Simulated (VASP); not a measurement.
All values below come from PBEsol GGA, VASP's PBE PAW potentials (set 64) (plane waves; VASP).

VASP ran on this input.

### KPOINTS
```
Automatic
0
gamma
  9 9 1
```

**INCAR**
```
ALGO  =  Normal
DIPOL  =  0.5 0.5 0.5
EDIFF  =  1E-5
EDIFFG  =  -0.03
ENCUT  =  450
GGA  =  PS
IBRION  =  2
IDIPOL  =  3
ISIF  =  2
ISMEAR  =  1
LASPH  =  T
LCHARG  =  F
LDIPOL  =  T
LMAXMIX  =  4
LREAL  =  F
LWAVE  =  T
NELM  =  100
NELMIN  =  4
NSW  =  50
PREC  =  Normal
SIGMA  =  0.1
SYSTEM  =  TiN(100) slab
```

File POSCAR:
```
TiN(100) slab
1.0
  2.9743202606   0.0000000000   0.0000000000
  0.0000000000   2.9743202606   0.0000000000
  0.0000000000   0.0000000000  27.4998332711
Ti N
6 6
Cart
  0.0000000000   1.4871601303   8.4920035138
  1.4871601303   0.0000000000  10.5951632625
  0.0000000000   1.4871601303  12.6983230113
  1.4871601303   0.0000000000  14.8015102598
  0.0000000000   1.4871601303  16.9046700086
  1.4871601303   0.0000000000  19.0078297573
  0.0000000000   1.4871601303  10.5951632625
  1.4871601303   0.0000000000   8.4920035138
  0.0000000000   1.4871601303  14.8015102598
  1.4871601303   0.0000000000  12.6983230113
  0.0000000000   1.4871601303  19.0078297573
  1.4871601303   0.0000000000  16.9046700086
```

POTCAR, in this order: Ti_sv N (PBE.64 set). Program: vasp_std.

**Question.** What will the output report for the number of irreducible k-points (NKPTS), largest plane-wave count, number of space-group operations, FFT grid (NGX, NGY, NGZ)?

**Answer.** 
```json
{
 "number of irreducible k-points (NKPTS)": "15",
 "largest_plane_wave_count": "5300",
 "number_of_space_group_operations": "16",
 "FFT grid (NGX, NGY, NGZ)": "16 × 16 × 144"
}
```

The cell is a thin slab with vacuum, built from TiN (rock salt): (100) face.
